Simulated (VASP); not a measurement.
Level of theory: revPBE GGA, VASP's PBE PAW potentials (set 64) (plane waves; VASP).

The input files of a VASP run:

INCAR:
```
SYSTEM=Rb atom
PREC=Normal; ENCUT=520; LREAL=F
LASPH=T; ISYM=0
EDIFF=1E-6; NELM=200; ALGO=All
LMAXMIX=4
ISMEAR=0; SIGMA=0.01
GGA=RE
ISPIN=2; MAGMOM=1; NUPDOWN=1
LWAVE=F; LCHARG=F; LORBIT=10
```

### KPOINTS
```
kpoints
0
gamma
  1 1 1
0 0 0
```

**POSCAR**
```
Rb atom
1
   12.0000000000     0.0000000000     0.0000000000
    0.0000000000    12.5000000000     0.0000000000
    0.0000000000     0.0000000000    13.0000000000
Rb
1
Direct
  0.0000000000   0.0000000000   0.0000000000
```

POTCAR, in this order: Rb_sv (PBE.64 set). Program: vasp_gam. Read from the step before: WAVECAR.

The resulting files:

**OSZICAR**
```
       N       E                     dE             d eps       ncg     rms           ort
SDA:   1    -0.168855883589E+00   -0.16886E+00    0.00000E+00     9   0.534E-02   0.000E+00
CGA:   2    -0.170575047087E+00   -0.17192E-02   -0.17239E-02     9   0.238E-02  -0.387E-04
CGA:   3    -0.171081704188E+00   -0.50666E-03   -0.50659E-03     9   0.585E-03   0.302E-04
CGA:   4    -0.171189361367E+00   -0.10766E-03   -0.10797E-03     9   0.175E-03   0.102E-04
CGA:   5    -0.171242469981E+00   -0.53109E-04   -0.52650E-04     9   0.962E-04   0.518E-05
CGA:   6    -0.171273770346E+00   -0.31300E-04   -0.30942E-04     9   0.533E-04   0.361E-05
CGA:   7    -0.171289195600E+00   -0.15425E-04   -0.15312E-04     9   0.176E-04   0.221E-05
CGA:   8    -0.171294412608E+00   -0.52170E-05   -0.51619E-05     9   0.572E-05   0.111E-05
CGA:   9    -0.171296226824E+00   -0.18142E-05   -0.17840E-05     9   0.196E-05   0.532E-06
CGA:  10    -0.171296886464E+00   -0.65964E-06   -0.64036E-06     9   0.727E-06   0.346E-06
   1 F= -.17129689E+00 E0= -.17129689E+00  d E =-.317083E-37  mag=     1.0000
```

**OUTCAR**
```
------------------------ aborting loop because EDIFF is reached ----------------------------------------
  FORCE on cell =-STRESS in cart. coord.  units (eV):
  Direction    XX          YY          ZZ          XY          YZ          ZX
  --------------------------------------------------------------------------------------
  Total       -0.0675483     -0.0499699     -0.0372348      0.0000000     -0.0000000      0.0000000
  in kB       -0.0554997     -0.0410567     -0.0305932      0.0000000     -0.0000000      0.0000000
  external PRESSURE =      -0.0423832 kB  Pullay stress =       0.0000000 kB
  volume of cell :     1950.00
      direct lattice vectors                 reciprocal lattice vectors
    12.000000000  0.000000000  0.000000000     0.083333333  0.000000000  0.000000000
     0.000000000 12.500000000  0.000000000     0.000000000  0.080000000  0.000000000
     0.000000000  0.000000000 13.000000000     0.000000000  0.000000000  0.076923077
 POSITION                                       TOTAL-FORCE (eV/Angst)
 -----------------------------------------------------------------------------------
      0.00000      0.00000      0.00000        -0.000000     -0.000000      0.000000
 -----------------------------------------------------------------------------------
    total drift:                               -0.000000     -0.000000      0.000000
  FREE ENERGIE OF THE ION-ELECTRON SYSTEM (eV)
  ---------------------------------------------------
  free  energy   TOTEN  =        -0.1712968865 eV

  energy  without entropy=       -0.1712968865  energy(sigma->0) =       -0.17129689

 total charge

# of ion       s       p       d       tot
------------------------------------------
    1        1.973   5.309   0.000   7.282

 magnetization (x)

# of ion       s       p       d       tot
------------------------------------------
    1        0.042  -0.003   0.000   0.039
```
(Selected blocks of OUTCAR.)

The atom is in its ground state, with one unpaired 5s electron.

The cell is a free atom in a box.
